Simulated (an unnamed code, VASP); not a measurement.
**GaGe4P in two plane-wave programs**

One calculation is typed for both programs; each brings its own data sets. How far apart do they land? The cell is generated by rule, not measured, and may not be a known phase. The cell is taken from a series of runs on this material, whose earlier steps may have relaxed, scaled, displaced or heated it; both programs get it as it stands.

Program: the unnamed code. Level of theory: plane waves, with VASP 6.6.1 beside it; PBEsol. Results are calculated unless marked as measured.

## Step 1: The starting structure

The structure is orthorhombic, space group Imm2 (No. 44). The conventional cell has a = 3.953 Å, b = 3.953 Å, c = 16.770 Å, α = 90.00°, β = 90.00°, γ = 90.00°. Nearest to Ga lie 2 Ge at 2.42 Å and 2 P at 2.42 Å. Nearest to Ge lie 2 P at 2.42 Å and 2 Ge at 2.42 Å. Nearest to Ge lie 4 Ge at 2.42 Å. Nearest to Ge lie 2 Ge at 2.42 Å and 2 Ga at 2.42 Å. Nearest to P lie 2 Ge at 2.42 Å and 2 Ga at 2.42 Å. Farther neighbours are not listed.

Structure file:

```xyz
6
Lattice="2.7950 2.7950 0.0000 -2.7950 2.7950 0.0000 2.7950 0.0000 8.3850" Properties=species:S:1:pos:R:3 pbc="T T T"
Ga    0.0000    0.0000    0.0000
Ge    0.0000    2.7950    2.7950
Ge    1.3975    4.1925    4.1925
Ge    2.7950    2.7950    5.5900
Ge    1.3975    1.3975    6.9875
P     1.3975    1.3975    1.3975
```

## Step 2: VASP: relaxation of cell and atoms, PBEsol, pair 1

The relaxed volume is the usual yardstick between codes: in a stiff, nearly cubic crystal its relative difference is about their pressure difference at one cell divided by the bulk modulus.

Lines of VASP's logs that name or quote its potential files are left out.

File INCAR:

```
SYSTEM = GaGe4P
PREC = Accurate
ENCUT = 500
EDIFF = 1E-07
NELM = 120
ISMEAR = 0
SIGMA = 0.1
LREAL = .FALSE.
ALGO = Normal
GGA = PS
NBANDS = 45
LORBIT = 11
LWAVE = .FALSE.
LCHARG = .FALSE.
ISIF = 3
IBRION = 2
NSW = 80
EDIFFG = -0.005
LASPH = .TRUE.
GGA_COMPAT = .FALSE.
NELMIN = 4
KPAR = 2
```

File POSCAR:

```
GaGe4P
1.0
    2.7950000000      2.7950000000      0.0000000000
   -2.7950000000      2.7950000000      0.0000000000
    2.7950000000      0.0000000000      8.3850000000
Ga Ge P
1 4 1
Direct
    0.0000000000      0.0000000000      0.0000000000
    0.3333335122      0.6666664878      0.3333329756
    0.7500000000      0.7500000000      0.5000000000
    0.6666664878      0.3333335122      0.6666670244
    0.0833335122      0.4166664878      0.8333329756
    0.4166664878      0.0833335122      0.1666670244
```

File KPOINTS:

```
Automatic mesh
0
Gamma
10 10 10
0 0 0
```

Potentials, in the order of the species: Ga_d, Ge_d and P (PBE family, release 64).

Launch:

```console
$ mpirun -np 2 vasp_std
```

Numbers of over 12 decimals in the logs are rounded to 6 here.

The log of the run:

```text
[banner, memory and clock lines left out]
running    2 mpi-ranks, on    1 nodes
 distrk:  each k-point on    1 cores,    2 groups
 distr:  one band on    1 cores,    1 groups

 POSCAR found type information on POSCAR GaGeP
 POSCAR found :  3 types and       6 ions
|                                                                             |
|               ----> ADVICE to this user running VASP <----                  |
|                                                                             |
|     You enforced a specific xc type in the INCAR file but a different       |
|     [... a line on the potential file left out ...]
|     I HOPE YOU KNOW WHAT YOU ARE DOING!                                     |
|                                                                             |

 LDA part: xc-table for (Slater+PW92), standard interpolation
 POSCAR, INCAR and KPOINTS ok, starting setup
 FFT: planning ... GRIDC
 FFT: planning ... GRID_SOFT
 FFT: planning ... GRID
 WAVECAR not read
 entering main loop
       N       E                     dE             d eps       ncg     rms          rms(c)
DAV:   1     0.740434345297E+03    0.74043E+03   -0.35224E+04 18265   0.400E+03
DAV:   2     0.120544257635E+03   -0.61989E+03   -0.60283E+03 15398   0.945E+02
DAV:   3    -0.189443083410E+02   -0.13949E+03   -0.13645E+03 16509   0.239E+02
DAV:   4    -0.294400017381E+02   -0.10496E+02   -0.10413E+02 18659   0.747E+01
DAV:   5    -0.297092505582E+02   -0.26925E+00   -0.26888E+00 18018   0.132E+01    0.629E+00
DAV:   6    -0.292432868159E+02    0.46596E+00   -0.45337E-01 20068   0.249E+01    0.371E+00
DAV:   7    -0.291080378963E+02    0.13525E+00   -0.51095E-01 18601   0.723E+00    0.654E-01
DAV:   8    -0.291092617736E+02   -0.12239E-02   -0.11203E-01 18203   0.595E+00    0.273E-01
DAV:   9    -0.291102714207E+02   -0.10096E-02   -0.12861E-02 19527   0.172E+00    0.128E-01
DAV:  10    -0.291106048652E+02   -0.33344E-03   -0.26527E-03 18649   0.559E-01    0.547E-02
DAV:  11    -0.291106976556E+02   -0.92790E-04   -0.41467E-04 19303   0.448E-01    0.185E-02
DAV:  12    -0.291106988804E+02   -0.12247E-05   -0.86027E-05 21448   0.190E-01    0.683E-03
DAV:  13    -0.291107016725E+02   -0.27922E-05   -0.22629E-05 18637   0.460E-02    0.355E-03
DAV:  14    -0.291107021522E+02   -0.47962E-06   -0.21032E-06 18552   0.316E-02    0.160E-03
DAV:  15    -0.291107023025E+02   -0.15029E-06   -0.70355E-07 15060   0.621E-03    0.425E-04
DAV:  16    -0.291107023110E+02   -0.85238E-08   -0.44440E-08  9845   0.304E-03
   1 F= -.29110702E+02 E0= -.29109674E+02  d E =-.291107E+02
[... from here on, the cycles between the ionic steps are left out ...]
   2 F= -.29124852E+02 E0= -.29123853E+02  d E =-.141502E-01
   3 F= -.29125522E+02 E0= -.29124529E+02  d E =-.148193E-01
   4 F= -.29132391E+02 E0= -.29131442E+02  d E =-.686956E-02
   5 F= -.29133186E+02 E0= -.29132249E+02  d E =-.766479E-02
   6 F= -.29133187E+02 E0= -.29132249E+02  d E =-.766562E-02
   7 F= -.29133343E+02 E0= -.29132406E+02  d E =-.155472E-03
   8 F= -.29133341E+02 E0= -.29132404E+02  d E =-.153408E-03
   9 F= -.29133359E+02 E0= -.29132428E+02  d E =-.180036E-04
  10 F= -.29133362E+02 E0= -.29132429E+02  d E =-.210265E-04
 curvature:  -0.58 expect dE=-0.804E-05 dE for cont linesearch -0.285E-08
 trial: gam= 0.24145 g(F)=  0.681E-05 g(S)=  0.698E-05 ort =-0.583E-06 (trialstep = 0.112E+01)
 search vector abs. value=  0.176E-04
 bond charge predicted
       N       E                     dE             d eps       ncg     rms          rms(c)
DAV:   1    -0.291334393493E+02   -0.77600E-04   -0.40008E-03 22516   0.521E-01    0.530E-02
DAV:   2    -0.291333892990E+02    0.50050E-04   -0.19535E-04 19400   0.160E-01    0.274E-02
DAV:   3    -0.291333692653E+02    0.20034E-04   -0.44084E-05 21196   0.730E-02    0.589E-03
DAV:   4    -0.291333683573E+02    0.90807E-06   -0.90998E-06 16605   0.451E-02    0.309E-03
DAV:   5    -0.291333680054E+02    0.35184E-06   -0.10636E-06 17738   0.237E-02    0.147E-03
DAV:   6    -0.291333678992E+02    0.10619E-06   -0.28834E-07 12125   0.104E-02    0.485E-04
DAV:   7    -0.291333678873E+02    0.11923E-07   -0.89649E-08  9615   0.443E-03
  11 F= -.29133368E+02 E0= -.29132439E+02  d E =-.617650E-05
 trial-energy change:   -0.000006  1 .order   -0.000007   -0.000015    0.000001
 step:   1.0462(harm=  1.0773)  dis= 0.00063  next Energy=   -29.133368 (dE=-0.620E-05)
 reached required accuracy - stopping structural energy minimisation
```

OUTCAR, selected parts (step 2):

```text
ion  position               nearest neighbor table
   1  0.000  0.000  0.000-   5 2.42   6 2.42   5 2.42   6 2.42
   2  0.333  0.667  0.333-   6 2.42   6 2.42   3 2.42   3 2.42
   3  0.750  0.750  0.500-   2 2.42   4 2.42   2 2.42   4 2.42
   4  0.667  0.333  0.667-   5 2.42   5 2.42   3 2.42   3 2.42
   5  0.083  0.417  0.833-   4 2.42   4 2.42   1 2.42   1 2.42
   6  0.417  0.083  0.167-   2 2.42   2 2.42   1 2.42   1 2.42

  LATTYP: Found a body centered tetragonal cell.
 ALAT       =     3.9527269068
 C/A-ratio  =     4.2426406871

 Subroutine GETGRP returns: Found  4 space group operations
 (whereof  4 operations were pure point group operations)

The static configuration has the point symmetry C_2v.

 Found    171 irreducible k-points:

   k-points           NKPTS =    171   k-points in BZ     NKDIM =    171   number of bands    NBANDS=     45

   dimension x,y,z NGX =    30 NGY =   30 NGZ =   64
   dimension x,y,z NGXF=    60 NGYF=   60 NGZF=  128

   ENCUT  =  500.0 eV  36.75 Ry    6.06 a.u.   7.21  7.21 16.11*2*pi/ulx,y,z

   NELECT =      74.0000    total number of electrons

 k-points in reciprocal lattice and weights: Automatic mesh
   0.00000000  0.00000000  0.00000000       0.001
   0.10000000  0.00000000  0.00000000       0.004
   0.00000000 -0.10000000  0.00000000       0.004
   0.20000000  0.00000000  0.00000000       0.004
   0.00000000 -0.20000000  0.00000000       0.004
   0.30000000  0.00000000  0.00000000       0.004
   0.00000000 -0.30000000  0.00000000       0.004
   0.40000000  0.00000000  0.00000000       0.004
   0.00000000 -0.40000000  0.00000000       0.004
[...]
-0.10000000  0.10000000  0.40000000       0.004
   0.00000000  0.00000000  0.50000000       0.001

 average (electrostatic) potential at core
       1 -65.2401       2 -74.5850       3 -74.1684       4 -74.0598       5 -73.6614
       6 -84.2625

 E-fermi :   4.8535

 k-point     1 :       0.0000    0.0000    0.0000
  band No.  band energies     occupation
    ...
     33       2.5097      2.00000
     34       2.6229      2.00000
     35       4.3886      2.00000
     36       4.7088      1.95919
     37       4.7217      1.93759
     38       5.1820      0.00000
     39       5.5443      0.00000
     40       5.8721      0.00000
     41       6.7633      0.00000
     42       7.0051      0.00000
    ...

 k-point     2 :       0.1000    0.0000    0.0000
  band No.  band energies     occupation
    ...
     32       1.4926      2.00000
     33       2.1824      2.00000
     34       2.6963      2.00000
     35       3.4156      2.00000
     36       4.3623      2.00000
     37       4.9985      0.04023
     38       5.1255      0.00012
     39       5.8851      0.00000
     40       6.5687      0.00000
     41       7.2102      0.00000
    ...

 k-point     3 :       0.0000   -0.1000    0.0000
  band No.  band energies     occupation
    ...
     33       2.2720      2.00000
     34       2.5834      2.00000
     35       3.7547      2.00000
     36       4.3540      2.00000
     37       4.6497      1.99605
     38       5.3641      0.00000
     39       5.8206      0.00000
     40       6.3918      0.00000
     41       6.8858      0.00000
     42       7.3918      0.00000
    ...

  Total       -0.0039299     -0.0039299     -0.0003698      0.0084272      0.0000000      0.0000000
  in kB       -0.0476449     -0.0476449     -0.0044834      0.1021673      0.0000000      0.0000000
  external PRESSURE =      -0.0332577 kB  Pullay stress =       0.0000000 kB

  energy-cutoff  :      500.00
  volume of cell :      132.15
      direct lattice vectors                 reciprocal lattice vectors
     2.805281829  2.805281829  0.000000000     0.178235211  0.178235211 -0.059809347
    -2.817558271  2.817558271  0.000000000    -0.177458619  0.177458619  0.059809347
     2.811420050 -0.006138221  8.359897385     0.000000000  0.000000000  0.119618693

 POSITION                                       TOTAL-FORCE (eV/Angst)
 -----------------------------------------------------------------------------------
      2.80528      2.80528      0.01155        -0.000000     -0.000000     -0.004697
     -0.00614      2.81142      2.74657        -0.000000     -0.000000     -0.001260
      1.39650      4.21406      4.16406         0.000000      0.000000      0.002900
      2.80528      2.80528      5.59205        -0.000000     -0.000000     -0.001392
      1.40264      1.40264      7.01364         0.000000      0.000000      0.001892
      1.40264      1.40264      1.37188         0.000000      0.000000      0.002557
 -----------------------------------------------------------------------------------
    total drift:                               -0.000015     -0.000001      0.001683

  FREE ENERGIE OF THE ION-ELECTRON SYSTEM (eV)
  ---------------------------------------------------
  free  energy   TOTEN  =       -29.1333678873 eV

  energy  without entropy=      -29.1315091896  energy(sigma->0) =      -29.13243854

 reached required accuracy - stopping structural energy minimisation

 total charge
# of ion       s       p       d       tot
------------------------------------------
    1        0.902   0.848   9.985  11.735
    2        1.134   1.193  10.040  12.367
    3        1.132   1.268  10.024  12.424
    4        1.128   1.253  10.026  12.407
    5        1.131   1.302  10.015  12.448
    6        1.040   1.429   0.000   2.469
--------------------------------------------------
tot          6.467   7.292  50.091  63.850

[... 3 further parts left out ...]
```

The run keeps the 4 symmetry operations of its start, so it cannot find a distortion of lower symmetry.

[end of part 1 of 2]

[Lines on the potential files, build, host, timing and source positions are cut from VASP's logs without a mark.]

[Logs are printed without paths, hosts, clocks, repeated set-up lines and the standing remarks that a program may print on its own settings, such as how far it seeks lower states.]

[Hosts, paths, dates, database ids (printed as entryN), source tags and the programs' standing remarks are cut or masked in the printed files.]

[VASP runs that did not converge can be left out without a line of their own.]
